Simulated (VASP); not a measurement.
# SmTa3Cl2 (P4mm) in VASP: notebook

Runs on SmTa3Cl2. Level: PBE. Tasks: single point, relaxation of cell and atoms.

All numbers are computed with VASP 6.6.1; they aren't measurements. Logs are shortened: lines on timing, memory, paths and dates and some standing lists are left out, and cuts for length are marked.

## 1. The cell of the first run

The structure is tetragonal, space group P4mm (No. 99). The conventional cell has a = 4.452 Å, b = 4.452 Å, c = 6.981 Å, α = 90.00°, β = 90.00°, γ = 90.00°. Within 3.8 Å of Sm (site symmetry 4mm) lie 4 Cl at 2.88 Å and 8 Ta at 3.36 to 3.45 Å. Within 3.5 Å of Ta (site symmetry 4mm) lie 4 Ta at 2.66 Å and 4 Sm at 3.36 Å. Ta (site symmetry 2mm) has 1 Cl at 2.51 Å and 6 Ta at 2.66 to 3.15 Å within 3.3 Å. Cl (site symmetry 2mm) has 1 Ta at 2.51 Å and 2 Sm at 2.88 Å and 4 Cl at 3.15 Å within 3.3 Å.

The cell was built from a structure type or drawn by symmetry, and may not be a known phase.

## 2. Single point, PBE

INCAR reads:

```
ALGO = Normal ; EDIFF = 1E-6
ENCUT = 500 ; GGA = PE
GGA_COMPAT = False ; ISIF = 2
ISMEAR = 0 ; LASPH = True
LCHARG = False ; LMAXMIX = 6
LREAL = False ; LWAVE = False
NBANDS = 38 ; NELM = 200
PREC = Accurate ; SIGMA = 0.2
```

KPOINTS reads:

```
k-points
0
Gamma
  3 3 3
```

POSCAR reads:

```
SmTa3Cl2
1.0
    4.4524196885      0.0000000000      0.0000000000
    0.0000000000      4.4524196885      0.0000000000
    0.0000000000      0.0000000000      6.9806596160
Sm Ta Cl
1 3 2
Direct
    0.5000000000      0.5000000000      0.4703646132
    0.0000000000      0.0000000000      0.6392904143
    0.5000000000      0.0000000000      0.8482157780
    0.0000000000      0.5000000000      0.8482157780
    0.5000000000      0.0000000000      0.2075685133
    0.0000000000      0.5000000000      0.2075685133
```

Potentials or basis: VASP PAW PBE potentials, release 64 (Sm_3, Ta_pv, Cl), 4f in core.

Launch:

```
$ cat potpaw_PBE.64/Sm_3/POTCAR potpaw_PBE.64/Ta_pv/POTCAR potpaw_PBE.64/Cl/POTCAR > POTCAR
$ mpirun -np 1 vasp_std > vasp.out
```

OUTCAR:

```text
EDIFF = 1E-6
   ENCUT = 500
   GGA = PE
   ISIF = 2
   ISMEAR = 0
   LASPH = True
   LREAL = False
   NELM = 200
   PREC = Accurate

 ion  position               nearest neighbor table
   1  0.500  0.500  0.470-   5 2.88   6 2.88   5 2.88   6 2.88   2 3.36   2 3.36   2 3.36   2 3.36
                             3 3.45   4 3.45   3 3.45   4 3.45
   2  0.000  0.000  0.639-   3 2.66   4 2.66   4 2.66   3 2.66   1 3.36   1 3.36   1 3.36   1 3.36

   3  0.500  0.000  0.848-   5 2.51   2 2.66   2 2.66   4 3.15   4 3.15   4 3.15   4 3.15   1 3.45
                             1 3.45
   4  0.000  0.500  0.848-   6 2.51   2 2.66   2 2.66   3 3.15   3 3.15   3 3.15   3 3.15   1 3.45
                             1 3.45
   5  0.500  0.000  0.208-   3 2.51   1 2.88   1 2.88
   6  0.000  0.500  0.208-   4 2.51   1 2.88   1 2.88

  LATTYP: Found a simple tetragonal cell.
 ALAT       =     4.4524196885
 C/A-ratio  =     1.5678350435

  Lattice vectors:

 A1 = (   4.4524196885,   0.0000000000,   0.0000000000)
 A2 = (   0.0000000000,   4.4524196885,   0.0000000000)
 A3 = (   0.0000000000,   0.0000000000,   6.9806596160)

Analysis of symmetry for initial positions (statically):
=====================================================================
 Subroutine PRICEL returns:
 Original cell was already a primitive cell.

 Routine SETGRP: Setting up the symmetry group for a
 simple tetragonal supercell.

 Subroutine GETGRP returns: Found  8 space group operations
 (whereof  8 operations were pure point group operations)
 out of a pool of 16 trial point group operations.

The static configuration has the point symmetry C_4v.

Analysis of symmetry for dynamics (positions and initial velocities):
=====================================================================
 Subroutine PRICEL returns:
 Original cell was already a primitive cell.

 Routine SETGRP: Setting up the symmetry group for a
 simple tetragonal supercell.

 Subroutine GETGRP returns: Found  8 space group operations
 (whereof  8 operations were pure point group operations)
 out of a pool of 16 trial point group operations.

The dynamic configuration has the point symmetry C_4v.

 Subroutine INISYM returns: Found  8 space group operations
 (whereof  8 operations are pure point group operations),
 and found     1 'primitive' translations

----------------------------------------------------------------------------------------

[... 82 lines left out ...]
   LREAL  =      F    real-space projection
   EDIFFG = 0.1E-04   stopping-criterion for IOM
   NSW    =      0    number of steps for IOM
   IBRION =     -1    ionic relax: 0-MD 1-quasi-New 2-CG
   NFREE  =      0    steps in history (QN), initial steepest desc. (CG)
   ISIF   =      2    stress and relaxation
   ISYM   =      2    0-nonsym 1-usesym 2-fastsym
   POTIM  = 0.5000    time-step for ionic-motion
   TEBEG  =    0.0;   TEEND  =   0.0 temperature during run
   PSTRESS=    0.0 pullay stress
   NELECT =      58.0000    total number of electrons
   NUPDOWN=      -1.0000    fix difference up-down
   EMIN   =  10.00;   EMAX   =-10.00  energy-range for DOS
   EFERMI =   0.00;   METHOD = LEGACY
   ISMEAR =     0;   SIGMA  =   0.20  broadening in eV -4-tet -1-fermi 0-gaus
   EFERMI_NEDOS =   21; number of points for ismear=-14 and -15
   IALGO  =     38    algorithm
   IMIX   =      4    mixing-type and parameters
     AMIX     =   0.40;   BMIX     =  1.00
     AMIX_MAG =   1.60;   BMIX_MAG =  1.00
  volume/ion in A,a.u.               =      23.06       155.64
  Fermi-wavevector in a.u.,A,eV,Ry     =   1.225146  2.315191 20.422119  1.500983
  Thomas-Fermi vector in A             =   2.360195
   LORBIT       =      0    0 simple, 1 ext, 2 COOP (PROOUT), +10 PAW based schemes
   GGA     = PE    functional components
   LHFCALC =     F    Hartree Fock is set to
   AEXX    =    0.0000 exact exchange contribution
   IVDW    =     0    specifies the selected vdW correction
   LEPSILON=     F    determine dielectric tensor
   LRPA    =     F    only Hartree local field effects (RPA)
 non-spin polarized calculation
 Gauss-broadening in eV      SIGMA  =   0.20
  energy-cutoff  :      500.00
  volume of cell :      138.38
 maximum number of plane-waves:      3548
   NGX = 17   NGY = 17   NGZ = 25

 number of electron      57.9999991 magnetization

 Free energy of the ion-electron system (eV)
  ---------------------------------------------------
  ext. energy  EPLUGINS =         0.00000000
  ---------------------------------------------------
  free energy    TOTEN  =       -44.82790389 eV

  energy without entropy =      -44.74159685  energy(sigma->0) =      -44.78475037

 E-fermi :   4.3597     XC(G=0): -10.5030

 val. band max:        4.2702655105   @ k =   0.3333   0.3333   0.3333
 cond. band min:       4.3603337696   @ k =   0.3333   0.3333   0.0000
 fundamental gap:      0.0900682591
 Fermi energy:         4.3597489012

 k-point     1 :       0.0000    0.0000    0.0000
  band No.  band energies     occupation
      1     -36.9641      2.00000
      2     -30.4087      2.00000
      3     -30.4087      2.00000
      4     -30.3532      2.00000
      5     -30.2343      2.00000
      6     -30.0719      2.00000
[... 235 lines left out ...]
     37       7.5624      0.00000
     38       8.0538      0.00000

------------------------ aborting loop because EDIFF is reached ----------------------------------------

  FORCE on cell =-STRESS in cart. coord.  units (eV):
  Direction    XX          YY          ZZ          XY          YZ          ZX
  --------------------------------------------------------------------------------------
  -------------------------------------------------------------------------------------
  Total        0.2288677      0.2288677      0.5727169      0.0000000     -0.0000000      0.0000000
  in kB        2.6497595      2.6497595      6.6307392      0.0000000     -0.0000000      0.0000000
  external PRESSURE =       3.9767527 kB  Pullay stress =       0.0000000 kB

 VOLUME and BASIS-vectors are now :
 -----------------------------------------------------------------------------
  energy-cutoff  :      500.00
  volume of cell :      138.38
      direct lattice vectors                 reciprocal lattice vectors
     4.452419689  0.000000000  0.000000000     0.224596976  0.000000000  0.000000000
     0.000000000  4.452419689  0.000000000     0.000000000  0.224596976  0.000000000
     0.000000000  0.000000000  6.980659616     0.000000000  0.000000000  0.143252938

 POSITION                                       TOTAL-FORCE (eV/Angst)
 -----------------------------------------------------------------------------------
      2.22621      2.22621      3.28346        -0.000000      0.000000     -0.026772
      0.00000      0.00000      4.46267        -0.000000     -0.000000     -0.024723
      2.22621      0.00000      5.92111        -0.000000     -0.000000      0.010406
      0.00000      2.22621      5.92111        -0.000000     -0.000000      0.010406
      2.22621      0.00000      1.44897        -0.000000     -0.000000      0.015342
      0.00000      2.22621      1.44897         0.000000     -0.000000      0.015342
 -----------------------------------------------------------------------------------
    total drift:                                0.000000      0.000000      0.000326

  FREE ENERGIE OF THE ION-ELECTRON SYSTEM (eV)
  ---------------------------------------------------
  free  energy   TOTEN  =       -44.8279038875 eV

  energy  without entropy=      -44.7415968455  energy(sigma->0) =      -44.78475037
```

OSZICAR:

```text
N       E                     dE             d eps       ncg     rms          rms(c)
DAV:   1     0.543747340077E+03    0.54375E+03   -0.30040E+04   456   0.142E+03
DAV:   2    -0.137202590211E+02   -0.55747E+03   -0.54188E+03   494   0.403E+02
DAV:   3    -0.470181702976E+02   -0.33298E+02   -0.32302E+02   578   0.859E+01
DAV:   4    -0.478895718398E+02   -0.87140E+00   -0.86687E+00   568   0.136E+01
DAV:   5    -0.479070835625E+02   -0.17512E-01   -0.17497E-01   594   0.190E+00    0.207E+01
DAV:   6    -0.458534692574E+02    0.20536E+01   -0.18370E+01   608   0.198E+01    0.108E+01
DAV:   7    -0.451833181704E+02    0.67015E+00   -0.78539E+00   588   0.106E+01    0.652E+00
DAV:   8    -0.448373598826E+02    0.34596E+00   -0.28206E+00   588   0.803E+00    0.142E+00
DAV:   9    -0.448293516128E+02    0.80083E-02   -0.20991E-01   562   0.223E+00    0.478E-01
DAV:  10    -0.448277623061E+02    0.15893E-02   -0.14788E-02   570   0.657E-01    0.236E-01
DAV:  11    -0.448279194987E+02   -0.15719E-03   -0.47235E-03   600   0.288E-01    0.875E-02
DAV:  12    -0.448278971615E+02    0.22337E-04   -0.10991E-03   592   0.159E-01    0.267E-02
DAV:  13    -0.448279014333E+02   -0.42719E-05   -0.60046E-05   546   0.422E-02    0.113E-02
DAV:  14    -0.448279037381E+02   -0.23048E-05   -0.63930E-06   544   0.125E-02    0.364E-03
DAV:  15    -0.448279038875E+02   -0.14936E-06   -0.11989E-06   380   0.497E-03
   1 F= -.44827904E+02 E0= -.44784750E+02  d E =-.863070E-01
```

Run time: 28 s. Hardware: 1 thread of Intel Xeon Platinum 8259CL at 2.50GHz (Skylake/Cascade Lake), shared host; peak memory 0.24 GiB.

What came out:

* Free energy: -44.8279 eV
* Pressure: 0.4 GPa
* Largest force: 0.027 eV/Å
* Band gap on the k mesh: zero (bands 29 and 30 overlap by 0.97 eV)

Forces in eV/Å, atoms in the order of the input:
```
Sm   0.000  0.000 -0.027
Ta   0.000  0.000 -0.025
Ta   0.000  0.000  0.010
Ta   0.000  0.000  0.010
Cl   0.000  0.000  0.015
Cl   0.000  0.000  0.015
```

Levels at points of the mesh, in eV from the Fermi level:
```csv
k point,band 27,band 28,band 29,band 30,band 31,band 32
"(0.00, 0.00, 0.00)",-0.80,-0.80,0.97,0.97,1.12,1.19
```

Caveat: the k points lie up to 0.47 Å⁻¹ apart, too coarse for converged energies and pressures of a metal; spin-orbit coupling is left out, which moves the levels of the heavy elements; the 4f electrons are frozen in the core, so they carry no moment and show no levels; the run has no spin polarisation. Spin polarisation is off, so any magnetic state and its effect on volume and gap are missing.

## 3. Relaxation of cell and atoms, PBE

This run uses another cell than the first one, of 22.99 Å³/atom.

INCAR reads:

```
PREC     = Accurate       # precision mode
ENCUT    = 500            # plane-wave cutoff, eV
EDIFF    = 1E-7           # SCF threshold, eV
ISMEAR   = 0              # smearing method
SIGMA    = 0.2            # smearing width, eV
LREAL    = F              # projectors in reciprocal space
LASPH    = T              # aspherical terms in the spheres
NELM     = 200            # most SCF steps
ALGO     = Normal         # electronic algorithm
ISIF     = 3              # what is computed and relaxed
LWAVE    = F              # write WAVECAR
LCHARG   = F              # write CHGCAR
GGA      = PE             # functional
IBRION   = 2              # ionic algorithm
NSW      = 36             # ionic steps
EDIFFG   = -0.08          # ionic threshold
GGA_COMPAT= F            
NELMIN   = 4            
LMAXMIX  = 6              # l up to which the mixer works
```

KPOINTS reads:

```
Automatic mesh
0
Gamma
  3 3 3
```

POSCAR reads:

```
SmTa3Cl2
1.0
    4.8933961400      0.0000000000      0.0000000000
    0.0000000000      4.8933961400      0.0000000000
    0.0000000000      0.0000000000      5.7615450000
Sm Ta Cl
1 3 2
Direct
    0.5000000000      0.5000000000      0.4078816500
    0.0000000000      0.0000000000      0.5551787000
    0.5000000000      0.0000000000      0.8225382400
    0.0000000000      0.5000000000      0.8225382400
    0.5000000000      0.0000000000      0.3065433900
    0.0000000000      0.5000000000      0.3065433900
```

Potentials or basis: VASP PAW PBE potentials, release 64 (Sm_3, Ta_pv, Cl), 4f in core.

Launch:

```
$ cat potpaw_PBE.64/Sm_3/POTCAR potpaw_PBE.64/Ta_pv/POTCAR potpaw_PBE.64/Cl/POTCAR > POTCAR
$ mpirun -np 1 vasp_std > vasp.out
```

OUTCAR:

```text
PREC = Accurate
   ENCUT = 500
   EDIFF = 1E-7
   ISMEAR = 0
   LREAL = F
   LASPH = T
   NELM = 200
   ISIF = 3
   GGA = PE
   IBRION = 2
   NSW = 36
   EDIFFG = -0.08
   NELMIN = 4

 ion  position               nearest neighbor table
   1  0.500  0.500  0.408-   5 2.52   6 2.52   5 2.52   6 2.52   3 3.42   3 3.42   4 3.42   4 3.42
                             2 3.56   2 3.56   2 3.56   2 3.56
   2  0.000  0.000  0.555-   5 2.84   6 2.84   6 2.84   5 2.84   4 2.89   3 2.89   3 2.89   4 2.89
                             1 3.56   1 3.56   1 3.56   1 3.56
   3  0.500  0.000  0.823-   5 2.79   2 2.89   2 2.89   5 2.97   1 3.42   1 3.42   4 3.46   4 3.46
                             4 3.46   4 3.46
   4  0.000  0.500  0.823-   6 2.79   2 2.89   2 2.89   6 2.97   1 3.42   1 3.42   3 3.46   3 3.46
                             3 3.46   3 3.46
   5  0.500  0.000  0.307-   1 2.52   1 2.52   3 2.79   2 2.84   2 2.84   3 2.97
   6  0.000  0.500  0.307-   1 2.52   1 2.52   4 2.79   2 2.84   2 2.84   4 2.97

  LATTYP: Found a simple tetragonal cell.
 ALAT       =     4.8933961400
 C/A-ratio  =     1.1774123401

  Lattice vectors:

 A1 = (   4.8933961400,   0.0000000000,   0.0000000000)
 A2 = (   0.0000000000,   4.8933961400,   0.0000000000)
 A3 = (   0.0000000000,   0.0000000000,   5.7615450000)

[... 157 lines left out ...]
 number of electron      58.0000017 magnetization

 Free energy of the ion-electron system (eV)
  ---------------------------------------------------
  ext. energy  EPLUGINS =         0.00000000
  ---------------------------------------------------
  free energy    TOTEN  =       -40.94577260 eV

  energy without entropy =      -40.80435491  energy(sigma->0) =      -40.87506375

------------------------ aborting loop because EDIFF is reached ----------------------------------------

  FORCE on cell =-STRESS in cart. coord.  units (eV):
  Direction    XX          YY          ZZ          XY          YZ          ZX
  --------------------------------------------------------------------------------------
  -------------------------------------------------------------------------------------
  Total       -0.2967262     -0.2967262     -1.7097453      0.0000000      0.0000000      0.0000000
  in kB       -3.4459324     -3.4459324    -19.8555669      0.0000000      0.0000000      0.0000000
  external PRESSURE =      -8.9158106 kB  Pullay stress =       0.0000000 kB
[... 562 lines left out ...]
     33       5.3669      0.00000
     34       5.7468      0.00000

[... ionic steps 4 to 15 ...]

--------------------------------------- Ionic step       16  -------------------------------------------

 number of electron      58.0000001 magnetization

------------------------ aborting loop because EDIFF is reached ----------------------------------------
[... 75 lines left out ...]
--------------------------------------- Ionic step       18  -------------------------------------------

 number of electron      58.0000001 magnetization

 Free energy of the ion-electron system (eV)
  ---------------------------------------------------
  ext. energy  EPLUGINS =         0.00000000
  ---------------------------------------------------
  free energy    TOTEN  =       -44.82258107 eV

  energy without entropy =      -44.73787072  energy(sigma->0) =      -44.78022589

 E-fermi :   4.3292     XC(G=0): -10.4806

 val. band max:        4.2323848017   @ k =   0.3333   0.3333   0.3333
 cond. band min:       4.3376946061   @ k =   0.3333   0.3333   0.0000
 fundamental gap:      0.1053098044
 Fermi energy:         4.3291705452
[... 253 lines left out ...]
  FREE ENERGIE OF THE ION-ELECTRON SYSTEM (eV)
  ---------------------------------------------------
  free  energy   TOTEN  =       -44.8225810730 eV

  energy  without entropy=      -44.7378707164  energy(sigma->0) =      -44.78022589

 reached required accuracy - stopping structural energy minimisation
```

CONTCAR:

```text
SmTa3Cl2
   1.00000000000000
     4.4500426771365458   -0.0000000000000000   -0.0000000000000000
     0.0000000000000000    4.4500426771365458    0.0000000000000000
     0.0000000000000000    0.0000000000000000    7.0219149531875837
  Sm              Ta              Cl
     1     3     2
Direct
     0.5000000000000000    0.5000000000000000    0.4692187556785658
     0.0000000000000000    0.0000000000000000    0.6406868112982347
     0.5000000000000000    0.0000000000000000    0.8491871096418420
     0.0000000000000000    0.5000000000000000    0.8491871096418420
     0.5000000000000000    0.0000000000000000    0.2064719118697593
     0.0000000000000000    0.5000000000000000    0.2064719118697593

  0.00000000E+00  0.00000000E+00  0.00000000E+00
  0.00000000E+00  0.00000000E+00  0.00000000E+00
  0.00000000E+00  0.00000000E+00  0.00000000E+00
  0.00000000E+00  0.00000000E+00  0.00000000E+00
  0.00000000E+00  0.00000000E+00  0.00000000E+00
  0.00000000E+00  0.00000000E+00  0.00000000E+00
```

It took 8.5 min on 1 thread of Intel Xeon 6975P-C (Granite Rapids), shared host; peak memory 0.25 GiB.

What came out:

```yaml
Free_energy: -44.8226 eV
Relaxed_volume: 23.18 Å³/atom
Relaxed_cell: a = 4.450 Å, b = 4.450 Å, c = 7.022 Å, α = 90.00°, β = 90.00°, γ = 90.00°
Space_group_after_relaxing_to_0.1_Å: P4mm (No. 99)
Energy_gained_by_relaxing: 646.1 meV/atom
Ionic_steps: 18
Pressure_after_relaxing: 0.0 GPa
Largest_force_after_relaxing: 0.045 eV/Å
Band_gap_on_the_k_mesh: zero (bands 29 and 30 overlap by 0.96 eV)
```

Forces in eV/Å, atoms in the order of the input:
```
Sm   0.000  0.000  0.014
Ta   0.000  0.000 -0.025
Ta   0.000  0.000 -0.040
Ta   0.000  0.000 -0.040
Cl   0.000  0.000  0.045
Cl   0.000  0.000  0.045
```

The path:
| step | energy change (eV) | largest force (eV/Å) | pressure (GPa) | volume (Å³) |
| --- | --- | --- | --- | --- |
| 1 | 0.0000 | 2.4757 | -0.89 | 137.96 |
| 2 | -0.8530 | 2.1955 | 0.92 | 135.42 |
| 3 | -0.9333 | 2.7892 | 13.73 | 127.90 |
| 4 | -1.5166 | 1.2498 | 4.00 | 132.34 |
| 5 | -1.5956 | 0.5091 | 6.73 | 130.61 |
| 6 | -1.9477 | 0.2770 | 5.02 | 134.24 |
| 7 | -2.4762 | 1.0447 | 1.76 | 145.28 |
| 8 | -3.0164 | 1.3065 | -1.22 | 149.05 |
| 9 | -3.2204 | 1.6926 | -2.93 | 152.22 |
| 10 | -3.2457 | 1.8392 | -3.42 | 153.43 |
| 11 | -3.5960 | 1.3901 | -2.13 | 148.30 |
| 12 | -3.7435 | 1.0694 | -0.87 | 144.12 |
| 13 | -3.7427 | 0.7607 | 2.33 | 135.66 |
| 14 | -3.7966 | 0.8903 | 0.62 | 139.81 |
| 15 | -3.8701 | 0.0393 | -0.99 | 140.61 |
| 16 | -3.8703 | 0.0657 | -1.06 | 140.66 |
| 17 | -3.8755 | 0.0784 | 0.46 | 138.35 |
| 18 | -3.8768 | 0.0454 | -0.02 | 139.05 |

Final structure:
```xyz
6
Lattice="4.4500 0.0000 0.0000 0.0000 4.4500 0.0000 0.0000 0.0000 7.0219" Properties=species:S:1:pos:R:3 pbc="T T T"
Sm    2.2250    2.2250    3.2948
Ta    0.0000    0.0000    4.4988
Ta    2.2250    0.0000    5.9629
Ta    0.0000    2.2250    5.9629
Cl    2.2250    0.0000    1.4498
Cl    0.0000    2.2250    1.4498
```

Caveat: the k points lie up to 0.47 Å⁻¹ apart in the final cell, too coarse for converged energies and pressures of a metal; the electronic state changed during the relaxation; a cell axis changed by over 15 % at a fixed basis, so the end point is rough; spin-orbit coupling is left out, which moves the levels of the heavy elements; the 4f electrons are frozen in the core, so they carry no moment and show no levels; the run has no spin polarisation; the relaxation stopped at a loose force limit of 0.08 eV/Å, so its end isn't a converged minimum.
